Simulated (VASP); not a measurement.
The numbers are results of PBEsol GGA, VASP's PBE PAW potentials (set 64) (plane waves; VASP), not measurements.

Input for VASP

### KPOINTS
```
Automatic mesh
0
Gamma
8 8 7
0 0 0
```

INCAR:
```
SYSTEM  =  GdGa2
PREC  =  Accurate; ENCUT  =  400; LREAL  =  .FALSE.
LASPH  =  .TRUE.
EDIFF  =  1E-6; NELM  =  100; ALGO  =  Normal
LMAXMIX  =  6
ISMEAR  =  1; SIGMA  =  0.1
GGA  =  PS
ISPIN  =  2
IBRION  =  2; NSW  =  60; ISIF  =  3
EDIFFG  =  -0.02
LWAVE  =  .FALSE.; LCHARG  =  .FALSE.; LORBIT  =  10
```

### POSCAR
```
GdGa2
1
    4.1927310580     0.0000000000     0.0000000000
   -2.0963655290     3.6310116034    -0.0000000000
   -0.0000000000     0.0000000000     3.9971944146
Gd Ga
1 2
Direct
  0.0000000000   0.0000000000   0.0000000000
  0.6666670000   0.3333330000   0.5000000000
  0.3333330000   0.6666670000   0.5000000000
```

POTCAR, in this order: Gd_3 Ga_d (PBE.64 set). Program: vasp_std. The INCAR's line for the starting moments, all close to zero, is left out here.

Output

**OUTCAR**
```
 ion  position               nearest neighbor table
   1  0.000  0.000  0.000-   2 3.14   3 3.14   2 3.14   3 3.14   3 3.14   3 3.14   2 3.14   2 3.14
                             2 3.14   2 3.14   3 3.14   3 3.14
   2  0.667  0.333  0.500-   3 2.42   3 2.42   3 2.42   1 3.14   1 3.14   1 3.14   1 3.14   1 3.14
                             1 3.14
   3  0.333  0.667  0.500-   2 2.42   2 2.42   2 2.42   1 3.14   1 3.14   1 3.14   1 3.14   1 3.14
                             1 3.14
  LATTYP: Found a hexagonal cell.
 ALAT       =     4.1927310580
 C/A-ratio  =     0.9533629416
 Subroutine PRICEL returns:
 Original cell was already a primitive cell.
 Subroutine GETGRP returns: Found 24 space group operations
The static configuration has the point symmetry D_6h.
The dynamic configuration has the point symmetry D_6h.
The overall configuration has the point symmetry D_6h.
 Subroutine INISYM returns: Found 24 space group operations
 Subroutine IBZKPT returns following result:
 Found     40 irreducible k-points:

 Following reciprocal coordinates:
            Coordinates               Weight
  0.000000  0.000000  0.000000      1.000000
  0.125000 -0.000000  0.000000      6.000000
  0.250000 -0.000000  0.000000      6.000000
...
```

OSZICAR:
```
       N       E                     dE             d eps       ncg     rms          rms(c)
DAV:   1     0.183152715369E+03    0.18315E+03   -0.14882E+04  3376   0.219E+03
DAV:   2     0.294219234040E+01   -0.18021E+03   -0.17713E+03  3540   0.420E+02
DAV:   3    -0.136175809754E+02   -0.16560E+02   -0.16201E+02  3910   0.111E+02
DAV:   4    -0.140743169520E+02   -0.45674E+00   -0.45444E+00  4522   0.191E+01
DAV:   5    -0.140823578973E+02   -0.80409E-02   -0.80365E-02  3977   0.220E+00    0.225E+01
DAV:   6    -0.139116675888E+02    0.17069E+00   -0.38189E-01  4164   0.959E+00    0.134E+01
DAV:   7    -0.138860932653E+02    0.25574E-01   -0.22308E-01  4620   0.489E+00    0.971E-01
DAV:   8    -0.138828094674E+02    0.32838E-02   -0.23793E-02  3875   0.184E+00    0.438E-01
DAV:   9    -0.138818827281E+02    0.92674E-03   -0.48758E-03  4242   0.537E-01    0.182E-01
DAV:  10    -0.138818794688E+02    0.32594E-05   -0.46216E-04  4485   0.148E-01    0.853E-02
DAV:  11    -0.138818757537E+02    0.37151E-05   -0.21862E-05  4120   0.343E-02    0.216E-02
DAV:  12    -0.138818755787E+02    0.17502E-06   -0.71886E-06  3445   0.169E-02
   1 F= -.13881876E+02 E0= -.13881011E+02  d E =-.138819E+02  mag=     0.0000
       N       E                     dE             d eps       ncg     rms          rms(c)
DAV:   1    -0.138941218034E+02   -0.12246E-01   -0.22694E-01  3695   0.403E+00    0.621E-01
DAV:   2    -0.138870089066E+02    0.71129E-02   -0.12151E-02  4090   0.148E+00    0.352E-01
DAV:   3    -0.138837451196E+02    0.32638E-02   -0.55678E-03  3966   0.725E-01    0.799E-02
DAV:   4    -0.138837642807E+02   -0.19161E-04   -0.13566E-03  3830   0.316E-01    0.311E-02
DAV:   5    -0.138837638739E+02    0.40684E-06   -0.56381E-05  4183   0.846E-02    0.123E-02
DAV:   6    -0.138837640332E+02   -0.15924E-06   -0.54724E-06  3927   0.194E-02
   2 F= -.13883764E+02 E0= -.13882749E+02  d E =-.188845E-02  mag=    -0.0000
       N       E                     dE             d eps       ncg     rms          rms(c)
DAV:   1    -0.138919550979E+02   -0.81912E-02   -0.16547E-01  3690   0.343E+00    0.527E-01
DAV:   2    -0.138867532737E+02    0.52018E-02   -0.89018E-03  4070   0.127E+00    0.300E-01
DAV:   3    -0.138843871910E+02    0.23661E-02   -0.40639E-03  3951   0.617E-01    0.714E-02
DAV:   4    -0.138844002576E+02   -0.13067E-04   -0.98858E-04  3880   0.270E-01    0.303E-02
DAV:   5    -0.138844001273E+02    0.13032E-06   -0.42224E-05  4157   0.741E-02    0.124E-02
DAV:   6    -0.138844002749E+02   -0.14762E-06   -0.38619E-06  3847   0.163E-02
   3 F= -.13884400E+02 E0= -.13883203E+02  d E =-.252470E-02  mag=     0.0000
       N       E                     dE             d eps       ncg     rms          rms(c)
DAV:   1    -0.138852305761E+02   -0.83045E-03   -0.17067E-02  3740   0.110E+00    0.166E-01
DAV:   2    -0.138846914710E+02    0.53911E-03   -0.91839E-04  4065   0.407E-01    0.959E-02
DAV:   3    -0.138844506393E+02    0.24083E-03   -0.42630E-04  4034   0.199E-01    0.247E-02
DAV:   4    -0.138844515055E+02   -0.86625E-06   -0.10216E-04  3845   0.874E-02    0.109E-02
DAV:   5    -0.138844515208E+02   -0.15238E-07   -0.45315E-06  4061   0.246E-02
   4 F= -.13884452E+02 E0= -.13883204E+02  d E =-.257594E-02  mag=    -0.0000
       N       E                     dE             d eps       ncg     rms          rms(c)
DAV:   1    -0.138908519420E+02   -0.64004E-02   -0.93658E-02  4110   0.443E+00    0.534E-01
DAV:   2    -0.138858602594E+02    0.49917E-02   -0.12224E-02  4142   0.166E+00    0.209E-01
DAV:   3    -0.138846766038E+02    0.11837E-02   -0.14463E-03  4323   0.472E-01    0.594E-02
DAV:   4    -0.138845144558E+02    0.16215E-03   -0.19461E-04  4657   0.146E-01    0.238E-02
DAV:   5    -0.138845010673E+02    0.13389E-04   -0.18913E-05  4332   0.320E-02    0.587E-03
DAV:   6    -0.138845001370E+02    0.93030E-06   -0.19560E-06  2535   0.201E-02
   5 F= -.13884500E+02 E0= -.13883237E+02  d E =-.486162E-04  mag=    -0.0000
       N       E                     dE             d eps       ncg     rms          rms(c)
DAV:   1    -0.138854389463E+02   -0.93788E-03   -0.12931E-02  4090   0.163E+00    0.200E-01
DAV:   2    -0.138847361582E+02    0.70279E-03   -0.17372E-03  4137   0.631E-01    0.780E-02
DAV:   3    -0.138845733603E+02    0.16280E-03   -0.19634E-04  4293   0.172E-01    0.225E-02
DAV:   4    -0.138845520933E+02    0.21267E-04   -0.27179E-05  4635   0.538E-02    0.894E-03
DAV:   5    -0.138845509750E+02    0.11183E-05   -0.25609E-06  3315   0.118E-02    0.229E-03
DAV:   6    -0.138845509697E+02    0.52851E-08   -0.32850E-07  1810   0.842E-03
   6 F= -.13884551E+02 E0= -.13883293E+02  d E =-.994489E-04  mag=     0.0000
```

File OUTCAR:
```
------------------------ aborting loop because EDIFF is reached ----------------------------------------
  FORCE on cell =-STRESS in cart. coord.  units (eV):
  Direction    XX          YY          ZZ          XY          YZ          ZX
  --------------------------------------------------------------------------------------
  Total       -0.0010579     -0.0010579      0.0288534      0.0000000     -0.0000000     -0.0000000
  in kB       -0.0277193     -0.0277193      0.7560056      0.0000000     -0.0000000     -0.0000000
  external PRESSURE =       0.2335223 kB  Pullay stress =       0.0000000 kB
  volume of cell :       61.15
      direct lattice vectors                 reciprocal lattice vectors
     4.175952973  0.000000000  0.000000000     0.239466298  0.138255932 -0.000000000
    -2.087976487  3.616481356  0.000000000     0.000000000  0.276511864 -0.000000000
     0.000000000  0.000000000  4.048927583     0.000000000 -0.000000000  0.246978979
 POSITION                                       TOTAL-FORCE (eV/Angst)
 -----------------------------------------------------------------------------------
      0.00000      0.00000      0.00000         0.000000      0.000000      0.000000
      2.08798      1.20549      2.02446         0.000000     -0.000000      0.000000
     -0.00000      2.41099      2.02446        -0.000000      0.000000      0.000000
 -----------------------------------------------------------------------------------
    total drift:                                0.000000      0.000000      0.000000
  FREE ENERGIE OF THE ION-ELECTRON SYSTEM (eV)
  ---------------------------------------------------
  free  energy   TOTEN  =       -13.8845509697 eV

  energy  without entropy=      -13.8807771403  energy(sigma->0) =      -13.88329303

 total charge

# of ion       s       p       d       tot
------------------------------------------
    1        0.216   6.370   1.173   7.759
    2        0.904   0.948   9.954  11.806
    3        0.904   0.948   9.954  11.806
--------------------------------------------------
tot          2.024   8.266  21.082  31.371

 magnetization (x)

# of ion       s       p       d       tot
------------------------------------------
    1       -0.000   0.000   0.000   0.000
    2       -0.000  -0.000  -0.000  -0.000
    3       -0.000  -0.000  -0.000  -0.000
--------------------------------------------------
tot         -0.000  -0.000   0.000   0.000

 reached required accuracy - stopping structural energy minimisation
```
(Selected blocks of OUTCAR.)

File CONTCAR:
```
GdGa2
   1.00000000000000
     4.1759529733699940    0.0000000000000000    0.0000000000000000
    -2.0879764866849970    3.6164813559324598    0.0000000000000000
     0.0000000000000000    0.0000000000000000    4.0489275828619355
  Gd              Ga
     1     2
Direct
     0.0000000000000000    0.0000000000000000    0.0000000000000000
     0.6666669999999968    0.3333330000000032    0.5000000000000000
     0.3333330000000032    0.6666669999999968    0.5000000000000000
```

The 4f electrons are frozen in the core of the lanthanide potential, so 4f levels and their magnetism are missing. The run allows spin polarisation but starts from moments close to zero (0 on Gd, -0.04 μB on each Ga), and it ends as a non-magnetic metal.

The structure comes from a computed database's GdGa2 entry (P6/mmm); how it stands against other phases isn't given here. This run relaxes it. Symmetry was kept, so distortions that lower it aren't found. The start is the result of an earlier pass.
